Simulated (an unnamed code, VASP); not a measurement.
# Cross-check of WS2 between VASP and the unnamed code, part 2 of 2

Aim: how closely do two programs agree when they are given the same cell, functional and k mesh? Of the first pair: The structure shown is the start of the unnamed-code relaxation below; VASP solves that cell, so the two are compared at the walk's first step.

VASP 6.6.1 and the unnamed code.

So far: Starting point; the unnamed code: relaxation, PBE with D3(BJ); VASP: single point, PBE with D3(BJ), start cell, pair 1.

**3. VASP: single point, PBE with D3(BJ), start cell, pair 1 (continued)**

Level of this step: PBE with D3(BJ), no spin polarisation; plane waves and PAW (S, W) (VASP).

Numbers of over 12 decimals in the logs are rounded to 6 here.

OUTCAR, selected parts (step 3):

```text
ion  position               nearest neighbor table
   1  0.333  0.667  0.000-   5 2.41   5 2.41   5 2.41
   2  0.333  0.667  0.253-   5 2.41   5 2.41   5 2.41
   3  0.000  0.000  0.500-   6 2.41   6 2.41   6 2.41
   4  0.000  0.000  0.753-   6 2.41   6 2.41   6 2.41
   5  0.000  0.000  0.127-   1 2.41   2 2.41   1 2.41   1 2.41   2 2.41   2 2.41
   6  0.333  0.667  0.627-   3 2.41   4 2.41   3 2.41   3 2.41   4 2.41   4 2.41

  LATTYP: Found a hexagonal cell.
 ALAT       =     3.1700000000
 C/A-ratio  =     3.9116719243

 Subroutine GETGRP returns: Found 24 space group operations
 (whereof  6 operations were pure point group operations)

The static configuration has the point symmetry C_3v.
 The point group associated with its full space group is D_6h.

 Found     20 irreducible k-points:

   k-points           NKPTS =     20   k-points in BZ     NKDIM =     20   number of bands    NBANDS=     24

   dimension x,y,z NGX =    24 NGY =   24 NGZ =   96
   dimension x,y,z NGXF=    48 NGYF=   48 NGZF=  192

   ENCUT  =  520.0 eV  38.22 Ry    6.18 a.u.   5.89  5.89 23.06*2*pi/ulx,y,z

   NELECT =      36.0000    total number of electrons

 k-points in reciprocal lattice and weights: Automatic mesh
   0.00000000  0.00000000  0.00000000       0.008
   0.12500000  0.00000000  0.00000000       0.047
   0.25000000  0.00000000  0.00000000       0.047
   0.37500000 -0.00000000  0.00000000       0.047
   0.50000000  0.00000000  0.00000000       0.023
   0.12500000  0.12500000  0.00000000       0.047
   0.25000000  0.12500000  0.00000000       0.094
   0.37500000  0.12500000  0.00000000       0.094
   0.25000000  0.25000000  0.00000000       0.047
[...]
0.25000000  0.25000000  0.50000000       0.047
   0.37500000  0.25000000  0.50000000       0.047

 average (electrostatic) potential at core
       1 -85.8776       2 -85.8776       3 -85.8776       4 -85.8776       5 -40.1134
       6 -40.1134

 E-fermi :   6.7849

 k-point     1 :       0.0000    0.0000    0.0000
  band No.  band energies     occupation
    ...
     14       4.0210      2.00000
     15       4.0210      2.00000
     16       4.7063      2.00000
     17       5.0580      2.00000
     18       6.1982      2.00000
     19       8.4976      0.00000
     20       8.5043      0.00000
     21       8.5099      0.00000
     22       8.5131      0.00000
     23       8.5597      0.00000
    ...

 k-point     2 :       0.1250    0.0000    0.0000
  band No.  band energies     occupation
    ...
     14       3.6475      2.00000
     15       4.0006      2.00000
     16       4.8633      2.00000
     17       5.0557      2.00000
     18       5.7172      2.00000
     19       8.0673      0.00000
     20       8.3291      0.00000
     21       8.3400      0.00000
     22       8.4633      0.00000
     23       8.5041      0.00000
    ...

 k-point     3 :       0.2500    0.0000    0.0000
  band No.  band energies     occupation
    ...
     14       3.6263      2.00000
     15       3.6378      2.00000
     16       4.3461      2.00000
     17       4.6269      2.00000
     18       4.7570      2.00000
     19       7.5831      0.00000
     20       8.0433      0.00000
     21       8.2501      0.00000
     22       8.4891      0.00000
     23       8.6065      0.00000
    ...

 Edisp (eV)   -2.52472

  Total      -1.51221    -1.51221    -0.99949     0.00000     0.00000     0.00000
  in kB     -22.45186   -22.45186   -14.83943     0.00000     0.00000     0.00000
  external pressure =      -19.91 kB  Pullay stress =        0.00 kB

  energy-cutoff  :      520.00
  volume of cell :      107.91
      direct lattice vectors                 reciprocal lattice vectors
     3.170000000  0.000000000  0.000000000     0.315457413  0.182129391  0.000000000
    -1.585000000  2.745301000  0.000000000     0.000000000  0.364258783  0.000000000
     0.000000000  0.000000000 12.400000000     0.000000000  0.000000000  0.080645161

 POSITION                                       TOTAL-FORCE (eV/Angst)
 -----------------------------------------------------------------------------------
     -0.00000      1.83020      0.00000         0.000000     -0.000000      0.019969
     -0.00000      1.83020      3.14000         0.000000      0.000000     -0.019969
      0.00000      0.00000      6.20000        -0.000000      0.000000      0.019969
      0.00000      0.00000      9.34000        -0.000000     -0.000000     -0.019969
      0.00000      0.00000      1.57000         0.000000      0.000000      0.000000
     -0.00000      1.83020      7.77000        -0.000000      0.000000      0.000000
 -----------------------------------------------------------------------------------
    total drift:                                0.000000      0.000708     -0.000011

  FREE ENERGIE OF THE ION-ELECTRON SYSTEM (eV)
  ---------------------------------------------------
  free  energy   TOTEN  =       -49.8862277117 eV

  energy  without entropy=      -49.8862277117  energy(sigma->0) =      -49.88622771

 total charge
# of ion       s       p       d       tot
------------------------------------------
    1        1.360   2.360   0.000   3.720
    2        1.360   2.360   0.000   3.720
    3        1.360   2.360   0.000   3.720
    4        1.360   2.360   0.000   3.720
    5        0.565   0.710   4.243   5.518
    6        0.565   0.710   4.243   5.518
--------------------------------------------------
tot          6.571  10.860   8.487  25.918

[... 3 further parts left out ...]
```

This run has no spin polarisation, so a moment on W, if there is one, isn't seen. The data set W keeps the semicore shell frozen, which is cheaper and a little less accurate.

**4. Differences**

Known differences besides the potentials themselves: fixed occupations in the unnamed code, narrow Gaussian smearing in VASP; the data sets hold 52 valence electrons in the unnamed code (on its default PAW (the set named soft_2) files) and 36 in VASP; the cutoff is 420 eV in the unnamed code and 520 eV in VASP. Total energies have different zeros and are not compared.

The largest component of a force difference here is 58 meV/Å.

**5. The unnamed code: relaxation, PBE with D3(BJ)**

This run makes the geometry at which the two programs are then compared. The cell compared in this pair holds 105.51 Å³, against 107.91 Å³ for the pair before.

The structure compared here is the end of the unnamed-code relaxation.

This is the run of step 2 again, met here at its other cell.

**6. VASP: single point, PBE with D3(BJ), cell relaxed in part, pair 2**

The same cell, functional and mesh now go to VASP, with its own data sets.

Input file INCAR:

```
SYSTEM = WS2
PREC = Accurate
ENCUT = 600
EDIFF = 1E-06
NELM = 120
ISMEAR = 0
SIGMA = 0.01
LREAL = .FALSE.
ALGO = Normal
GGA = PE
IVDW = 12
NBANDS = 24
LASPH = .TRUE.
LORBIT = 11
LWAVE = .FALSE.
LCHARG = .FALSE.
ISIF = 2
GGA_COMPAT = .FALSE.
EFERMI = MIDGAP
KPAR = 2
```

Input file POSCAR:

```
WS2
1.0
    3.1700000000      0.0000000000      0.0000000000
   -1.5850000000      2.7453005300      0.0000000000
    0.0000000000      0.0000000000     12.1243827769
S W
4 2
Direct
    0.3333333333      0.6666666667      0.9972034267
    0.3333333333      0.6666666667      0.2560223798
    0.0000000000      0.0000000000      0.4972034267
    0.0000000000      0.0000000000      0.7560223798
    0.0000000000      0.0000000000      0.1266129032
    0.3333333333      0.6666666667      0.6266129032
```

Input file KPOINTS:

```
Automatic mesh
0
Gamma
8 8 2
0 0 0
```

Potentials, in the order of the species: S and W (PBE family, release 64).

On the command line:

```bash
mpirun -np 2 vasp_std
```

Output:

```text
[... set-up lines as in an earlier step ...]
 entering main loop
       N       E                     dE             d eps       ncg     rms          rms(c)
DAV:   1     0.209870566439E+03    0.20987E+03   -0.17832E+04   960   0.150E+03
DAV:   2    -0.318626102726E+02   -0.24173E+03   -0.23289E+03  1264   0.308E+02
DAV:   3    -0.497497622901E+02   -0.17887E+02   -0.17732E+02  1312   0.778E+01
DAV:   4    -0.501625269802E+02   -0.41276E+00   -0.41074E+00  1312   0.131E+01
[...]
DAV:  12    -0.473120301222E+02   -0.12531E-04   -0.41985E-04  1360   0.129E-01    0.524E-02
DAV:  13    -0.473120374415E+02   -0.73194E-05   -0.26246E-05  1272   0.313E-02    0.159E-02
DAV:  14    -0.473120370656E+02    0.37595E-06   -0.23688E-06  1072   0.854E-03
   1 F= -.49899312E+02 E0= -.49899312E+02  d E =0.000000E+00
```

Parts of OUTCAR (step 6):

```text
 Edisp (eV)   -2.58727

  Total      -1.43675    -1.43675    -0.39185     0.00000     0.00000     0.00000
  in kB     -21.81638   -21.81638    -5.95004     0.00000     0.00000     0.00000
  external pressure =      -16.53 kB  Pullay stress =        0.00 kB

 POSITION                                       TOTAL-FORCE (eV/Angst)
 -----------------------------------------------------------------------------------
     -0.00000      1.83020     12.09048         0.000000     -0.000000      0.057377
     -0.00000      1.83020      3.10411         0.000000     -0.000000     -0.057377
      0.00000      0.00000      6.02828        -0.000000      0.000000      0.057377
      0.00000      0.00000      9.16630        -0.000000      0.000000     -0.057377
      0.00000      0.00000      1.53510         0.000000     -0.000000     -0.000000
     -0.00000      1.83020      7.59729        -0.000000     -0.000000     -0.000000
 -----------------------------------------------------------------------------------
    total drift:                                0.000000     -0.000000      0.000005

  FREE ENERGIE OF THE ION-ELECTRON SYSTEM (eV)
  ---------------------------------------------------
  free  energy   TOTEN  =       -49.8993118650 eV

  energy  without entropy=      -49.8993118650  energy(sigma->0) =      -49.89931187

[... 1 part as in an earlier step ...]

[... 2 further parts left out ...]
[key lines of the parts left out:]
E-fermi :   7.0737
```

The run ends at a pressure of -1.65 GPa, with forces up to 0.057 eV/Å.

**7. Comparison**

What differs besides the data sets and the points named for the pairs above, as far as they apply: the data sets hold 52 valence electrons in the unnamed code (on its default PAW (the set named soft_2) files) and 36 in VASP; the cutoff is 420 eV in the unnamed code and 600 eV in VASP; the unnamed code's pressure holds a Pulay correction, VASP's none. Total energies have different zeros and are not compared.

The two programs side by side:

| quantity | unnamed code | VASP | difference |
| --- | --- | --- | --- |
| pressure (GPa) | -1.00 | -1.65 | +0.65 |
| gap on the k mesh (eV) | 1.033 | 1.056 | -0.023 |

Forces (eV/Å; atoms numbered as in POSCAR):

| atom | unnamed code x, y, z | VASP x, y, z |
| --- | --- | --- |
| S1 | 0.000, 0.000, -0.001 | 0.000, 0.000, 0.057 |
| S2 | 0.000, 0.000, 0.001 | 0.000, 0.000, -0.057 |
| S3 | 0.000, 0.000, -0.001 | 0.000, 0.000, 0.057 |
| S4 | 0.000, 0.000, 0.001 | 0.000, 0.000, -0.057 |
| W5 | 0.000, 0.000, 0.000 | 0.000, 0.000, 0.000 |
| W6 | 0.000, 0.000, 0.000 | 0.000, 0.000, 0.000 |

The forces differ by 28 meV/Å r.m.s., where the r.m.s. force is 0.001 eV/Å in the unnamed code and 0.027 eV/Å in VASP: the atoms lie near their places of rest in the unnamed code, so a percentage would say little (all taken over all components). A gap on the mesh is an upper bound, since the band edges may lie between its points; neither run holds spin-orbit coupling, which can move the band edges of a compound of W.

**8. Results**

```json
{"r.m.s. force difference (single point, PBE with D3(BJ), start cell, pair 1)": "28 meV/Å", "r.m.s. force difference (single point, PBE with D3(BJ), cell relaxed in part, pair 2)": "28 meV/Å", "difference in pressure (single point, PBE with D3(BJ), cell relaxed in part, pair 2)": "0.65 GPa"}
```

What this shows: The r.m.s. force difference is 28 meV/Å (single point, PBE with D3(BJ), cell relaxed in part, pair 2), beyond the 12 meV/Å picked in this series as the mark of a large difference. The data sets hold unlike numbers of valence electrons (52 in the unnamed code and 36 in VASP), so part of the differences may come from the potentials. What causes the difference of the single point, PBE with D3(BJ), start cell, pair 1 pair stays open here. What causes the difference of the single point, PBE with D3(BJ), cell relaxed in part, pair 2 pair stays open here. How closely two codes agree says nothing of how well the functional describes the real material.

[Lines on the potential files, build, host, timing and source positions are cut from VASP's logs without a mark.]

[Logs are printed without paths, hosts, clocks, repeated set-up lines and the standing remarks that a program may print on its own settings, such as how far it seeks lower states.]

[Hosts, paths, dates, database ids (printed as entryN), source tags and the programs' standing remarks are cut or masked in the printed files.]

[VASP runs that did not converge can be left out without a line of their own.]
